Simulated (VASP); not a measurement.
Computed with PBE GGA with D3 dispersion (Becke-Johnson damping), VASP's PBE PAW potentials (set 64) (plane waves; VASP).

A VASP calculation is set up with these files.

INCAR:
```
IVDW = 12   # D3, Becke-Johnson
SIGMA = 0.05   # width (eV)
ALGO = Normal   # blocked Davidson
LWAVE = .False.
EDIFF = 1E-7
SYSTEM = Sn
ENCUT = 520   # plane-wave cut-off (eV)
LASPH = .True.   # aspherical one-centre terms
LCHARG = .False.
NELM = 100   # most electronic steps
ICHARG = 11
GGA = PE
PREC = Accurate
LREAL = .False.   # projection in real space or not
ISMEAR = 0   # Gaussian
LMAXMIX = 4
LORBIT = 11
```

POSCAR:
```
Sn
1
   -2.9237479175     2.9237479175     1.5877446250
    2.9237479175    -2.9237479175     1.5877446250
    2.9237479175     2.9237479175    -1.5877446250
Sn
2
Direct
  0.2500000000   0.7500000000   0.5000000000
  0.0000000000   0.0000000000   0.0000000000
```

### KPOINTS
```
k-points along high-symmetry lines
11
Line-mode
Reciprocal
  0.000000   0.000000   0.000000 ! GAMMA
 -0.000000   0.000000   0.500000 ! X

 -0.000000   0.000000   0.500000 ! X
 -0.500000   0.500000   0.500000 ! M

 -0.500000   0.500000   0.500000 ! M
  0.000000   0.000000   0.000000 ! GAMMA

  0.000000   0.000000   0.000000 ! GAMMA
  0.324380   0.324380  -0.324380 ! Z

 -0.324380   0.675620   0.324380 ! Z_0
 -0.500000   0.500000   0.500000 ! M

 -0.000000   0.000000   0.500000 ! X
  0.250000   0.250000   0.250000 ! P

  0.250000   0.250000   0.250000 ! P
  0.000000   0.500000  -0.000000 ! N

  0.000000   0.500000  -0.000000 ! N
  0.000000   0.000000   0.000000 ! GAMMA
```

POTCAR, in this order: Sn_d (PBE.64 set). Program: vasp_std. Read from the step before: CHGCAR.

The run wrote:

**OSZICAR**
```
       N       E                     dE             d eps       ncg     rms          rms(c)
DAV:   1     0.200650027451E+03    0.20065E+03   -0.15183E+04  3180   0.245E+03
DAV:   2     0.830880751101E+01   -0.19234E+03   -0.19029E+03  3168   0.452E+02
DAV:   3    -0.908821931597E+01   -0.17397E+02   -0.17192E+02  3720   0.139E+02
DAV:   4    -0.956703978495E+01   -0.47882E+00   -0.47745E+00  3694   0.252E+01
DAV:   5    -0.958497285117E+01   -0.17933E-01   -0.17932E-01  4262   0.439E+00
DAV:   6    -0.958539198995E+01   -0.41914E-03   -0.41914E-03  3822   0.554E-01
DAV:   7    -0.958541651808E+01   -0.24528E-04   -0.24529E-04  4458   0.112E-01
DAV:   8    -0.958541698508E+01   -0.46700E-06   -0.46743E-06  3886   0.135E-02
DAV:   9    -0.958541699335E+01   -0.82659E-08   -0.83134E-08  2504   0.222E-03
   1 F= -.10364407E+02 E0= -.10364128E+02  d E =-.557709E-03
```

File OUTCAR:
```
 val. band max:        8.0802609047   @ k =   0.0000   0.0000   0.4500

 cond. band min:       8.1410979122   @ k =   0.1622   0.1622  -0.1622



 k-point     1 :       0.0000    0.0000    0.0000
  band No.  band energies     occupation
      1     -13.6838      2.00000
      2     -13.6057      2.00000
      3     -13.5584      2.00000
      4     -13.5513      2.00000
      5     -13.3981      2.00000
      6     -13.3981      2.00000
      7     -13.3877      2.00000
      8     -13.3877      2.00000
      9     -13.3003      2.00000
     10     -13.1914      2.00000
     11      -3.1594      2.00000
     12       4.3062      2.00000
     13       5.9837      2.00000
     14       5.9837      2.00000
     15      10.9368      0.00000
     16      14.1734      0.00000
     17      14.1734      0.00000
     18      14.8701      0.00000

 k-point     2 :       0.0000    0.0000    0.0500
  band No.  band energies     occupation
      1     -13.6817      2.00000
      2     -13.6061      2.00000
      3     -13.5567      2.00000
      4     -13.5527      2.00000
      5     -13.3991      2.00000
      6     -13.3970      2.00000
      7     -13.3871      2.00000
      8     -13.3869      2.00000
      9     -13.3016      2.00000
     10     -13.1936      2.00000
     11      -3.1370      2.00000
     12       4.0817      2.00000
     13       6.0105      2.00000
     14       6.1644      2.00000
     15      11.0424      0.00000
     16      13.9150      0.00000
     17      14.0356      0.00000
     18      14.9325      0.00000

 k-point     3 :       0.0000    0.0000    0.1000
  band No.  band energies     occupation
      1     -13.6755      2.00000
      2     -13.6071      2.00000
      3     -13.5565      2.00000
      4     -13.5514      2.00000
      5     -13.4020      2.00000
      6     -13.3937      2.00000
      7     -13.3855      2.00000
      8     -13.3846      2.00000
      9     -13.3053      2.00000
     10     -13.1999      2.00000
...
```

The density is held fixed in this step, so its total energy and stress have no physical meaning. Unless said otherwise, spin-orbit coupling is left out, though it shifts the bands of the heavy elements here.

The compound is Sn in the beta structure. It was relaxed first. It is a metal: band 13 is filled at Γ and empty at X, so the "val. band max" and "cond. band min" in OUTCAR don't bound a gap. They only sort the levels at the path's k-points by their occupation.
